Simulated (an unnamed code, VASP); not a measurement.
# Ru (ladder Ru chain) in two plane-wave programs, part 2 of 2

One calculation is typed for both programs; each brings its own data sets. How far apart do they land? Of the first pair: The structure shown is the start of the unnamed-code relaxation below; VASP solves that cell, so the two are compared at the walk's first step.

VASP 6.6.1 and the unnamed code.

So far. Step 5 (unnamed code: relaxation, PBE): This is the run of step 2 again, met here at its other cell. Step 7 (Differences): The largest component of a force difference here is 25 meV/Å.

### Step 9. The unnamed code: relaxation, r2SCAN

Level of this step: the unnamed code beside VASP: Kohn-Sham DFT, plane waves, r2SCAN (unnamed code).

This run makes the geometry at which the two programs are then compared. The cell compared in this pair holds 174.23 Å³, against 163.42 Å³ for the pair before.

The structure compared here is the end of the unnamed-code relaxation.

Contents of input.yaml:

```yaml
crystal:
  lattice:
    - [9.0, 0.0, 0.0]
    - [0.0, 7.5, 0.0]
    - [0.0, 0.0, 2.85722]
  atoms:
    - { symbol: Ru, position: [0.364382222, 0.5, 0.0], spin: 2.0 }
    - { symbol: Ru, position: [0.635617778, 0.5, 0.5], spin: 2.0 }
magnetization:
  spin_polarized: true
kpoints:
  mp_grid: { grid: [1, 1, 28] }
scf:
  occupations: { method: fermi_dirac, width: 0.05 }
hamiltonian:
  xc: r2scan
relax:
  cell: { fix: [a, b, alpha, beta, gamma] }
  max_steps: 60
```

Run with:

```bash
> dft run input.yaml --threads 4 --pin off --max-ram 8192MiB --backend cpu --events-out ev --progress --plain --runs-dir out
```

Numbers of over 12 decimals in the logs are rounded to 6 here.

What it wrote:

```text
[...]
Crystal: 2 atoms, lattice volume = 192.862 Å³
Basis set: ecut = 500 eV, 4877 PW (Γ), exchange–correlation on 288×240×96 points (64 copies of the dense FFT grid, shifted against one another)
Bands: 22, of which v1, the nominal top of the filled ones, is band 16 counted from 1 (15 counted from 0)
Symmetry: 8 space group operations
[...]
0.000000      -0.235700       0.000000
        0.000000       0.000000      -0.012270
  P = ⅓ Tr σ = -0.0937 GPa (-0.937 kbar)
--- Relaxed structure (7 steps of the walk, 7 accepted, 1 SCFs on fresh bases) ---
[...]
cell:  # Å, volume = 174.2264 Å³
    - [9.0, 0.0, 0.0]
    - [0.0, 7.5, 0.0]
    - [0.0, 0.0, 2.581132]
  atoms:
    - { symbol: Ru, position: [0.385033, 0.5, 0.0] }
    - { symbol: Ru, position: [0.614967, 0.5, 0.5] }
[key lines of the parts left out:]
SCF converged after 12 iterations
Magnetization: 5.0535 μB (18.5268 up, 13.4732 down)
Free energy (F): -11775.019027 eV
Fermi energy:    0.041985 eV
```

The job ended after 91 s (4 threads of Intel Xeon 6975P-C (Granite Rapids), shared host).

### Step 10. VASP: single point, r2SCAN, cell relaxed in part

The same cell, functional, mesh and smearing now go to VASP, with its own data sets.

Contents of INCAR:

```
SYSTEM = Ru
PREC = Accurate
ENCUT = 550
EDIFF = 1E-06
NELM = 200
ISMEAR = -1
SIGMA = 0.05
LREAL = .FALSE.
ALGO = Normal
METAGGA = R2SCAN
LASPH = .TRUE.
NBANDS = 24
ISPIN = 2
MAGMOM = 1.91 1.91
LMAXMIX = 4
LORBIT = 11
LWAVE = .FALSE.
LCHARG = .FALSE.
ISIF = 2
GGA_COMPAT = .FALSE.
LMIXTAU = .TRUE.
KPAR = 2
```

Contents of POSCAR:

```
Ru
1.0
    9.0000000000      0.0000000000      0.0000000000
    0.0000000000      7.5000000000      0.0000000000
    0.0000000000      0.0000000000      2.5811323756
Ru
2
Direct
    0.3850329465      0.5000000000      0.0000000000
    0.6149670535      0.5000000000      0.5000000000
```

Contents of KPOINTS:

```
Automatic mesh
0
Gamma
1 1 28
0 0 0
```

The projector-augmented-wave data sets are Ru_pv (PBE family, release 64).

Run with:

```bash
> mpirun -np 2 vasp_std
```

What it wrote:

```text
[banner, memory and clock lines left out]
running    2 mpi-ranks, on    1 nodes
[...]
|                                                                             |
|               ----> ADVICE to this user running VASP <----                  |
|                                                                             |
|     You enforced a specific xc type in the INCAR file but a different       |
|     [... a line on the potential file left out ...]
|     I HOPE YOU KNOW WHAT YOU ARE DOING!                                     |
|                                                                             |

 LDA part: xc-table for (None), standard interpolation
 POSCAR, INCAR and KPOINTS ok, starting setup
[...]
entering main loop
       N       E                     dE             d eps       ncg     rms          rms(c)
DAV:   1     0.142197621095E+03    0.14220E+03   -0.16080E+04  1880   0.980E+02
DAV:   2    -0.493623549525E+02   -0.19156E+03   -0.18100E+03  1680   0.261E+02
DAV:   3    -0.541123464746E+02   -0.47500E+01   -0.46401E+01  1704   0.414E+01
DAV:   4    -0.541976734831E+02   -0.85327E-01   -0.85269E-01  2096   0.439E+00
[...]
DAV:  23    -0.444893886546E+02   -0.14625E-03   -0.68742E-05  1336   0.430E-02    0.111E-03
DAV:  24    -0.444893961989E+02   -0.75443E-05   -0.25731E-06  1544   0.935E-03    0.884E-04
DAV:  25    -0.444893954846E+02    0.71429E-06   -0.69702E-07  1160   0.547E-03
   1 F= -.44489395E+02 E0= -.44484426E+02  d E =-.993986E-02  mag=     5.0456
```

Hardware: 2 MPI ranks of Intel Xeon 6975P-C (Granite Rapids), shared host.

Parts of OUTCAR (step 10):

```text
  Total        0.1572946     -0.2775163      0.1634787      0.0000000      0.0000000      0.0000000
  in kB        1.4464733     -2.5520255      1.5033419      0.0000000      0.0000000      0.0000000
  external PRESSURE =       0.1325966 kB  Pullay stress =       0.0000000 kB

 POSITION                                       TOTAL-FORCE (eV/Angst)
 -----------------------------------------------------------------------------------
      3.46530      3.75000      0.00000        -0.106589      0.000000      0.000000
      5.53470      3.75000      1.29057         0.106589      0.000000      0.000000
 -----------------------------------------------------------------------------------
    total drift:                                0.000000      0.000000      0.000000

  FREE ENERGIE OF THE ION-ELECTRON SYSTEM (eV)
  ---------------------------------------------------
  free  energy   TOTEN  =       -44.4893954846 eV

  energy  without entropy=      -44.4794556285  energy(sigma->0) =      -44.48442556

 magnetization (x)
# of ion       s       p       d       tot
------------------------------------------
    1        0.046   0.029   2.039   2.114
    2        0.046   0.029   2.039   2.114
--------------------------------------------------
tot          0.093   0.058   4.078   4.229

[... 3 further parts left out ...]
[key lines of the parts left out:]
E-fermi :  -1.6257
```

SCAN-type functionals tend to overstate the moments of itinerant magnets.

### Step 11. Comparison

What differs besides the data sets and the points named for the pairs above, as far as they apply: VASP starts from the moments at which the unnamed code ended; VASP keeps PBE cores, the unnamed code makes them for the functional; the data sets hold 32 valence electrons in the unnamed code (on its default PAW (the set named soft_2) files) and 28 in VASP; the cutoff is 500 eV in the unnamed code and 550 eV in VASP; site moments are counted in spheres of each program's own size. Total energies have different zeros and are not compared.

Compared:

```csv
quantity,unnamed code,VASP,difference
pressure (GPa),-0.09,0.01,-0.11
total moment (μB),5.05,5.05,+0.01
moment on Ru1 (μB),1.91,2.11,-0.20
moment on Ru2 (μB),1.91,2.11,-0.20
```

Forces (eV/Å; atoms numbered as in POSCAR):

```csv
atom,"unnamed code x, y, z","VASP x, y, z"
Ru1,"-0.002, 0.000, 0.000","-0.107, 0.000, 0.000"
Ru2,"0.002, 0.000, 0.000","0.107, 0.000, 0.000"
```

The forces differ by 61 meV/Å r.m.s., where the r.m.s. force is 0.001 eV/Å in the unnamed code and 0.062 eV/Å in VASP: the atoms lie near their places of rest in the unnamed code, so a percentage would say little (all taken over all components).

### Step 12. Outcome

| Item | Value |
| --- | --- |
| r.m.s. force difference (single point, PBE, start cell, pair 1) | 0.080 % of the r.m.s. force |
| r.m.s. force difference (single point, PBE, cell relaxed in part, pair 2) | 14 meV/Å |
| r.m.s. force difference (single point, r2SCAN, cell relaxed in part) | 61 meV/Å |

**Reading.** The r.m.s. force difference is 61 meV/Å (single point, r2SCAN, cell relaxed in part), beyond the 12 meV/Å picked in this series as the mark of a large difference. The data sets hold unlike numbers of valence electrons (32 in the unnamed code and 28 in VASP), so part of the differences may come from the potentials. Single point, PBE, cell relaxed in part, pair 2, VASP with the data sets Ru_sv and a cutoff of 600 eV: r.m.s. force difference goes from 14 to 9.4 meV/Å; the difference in pressure goes from -0.037 to 0.063 GPa. What causes the difference of the single point, r2SCAN, cell relaxed in part pair stays open here. 7 further pairs of this series are not shown here. How closely two codes agree says nothing of how well the functional describes the real material.

[Lines on the potential files, build, host, timing and source positions are cut from VASP's logs without a mark.]

[Logs are printed without paths, hosts, clocks, repeated set-up lines and the standing remarks that a program may print on its own settings, such as how far it seeks lower states.]

[Hosts, paths, dates, database ids (printed as entryN), source tags and the programs' standing remarks are cut or masked in the printed files.]

[VASP runs that did not converge can be left out without a line of their own.]
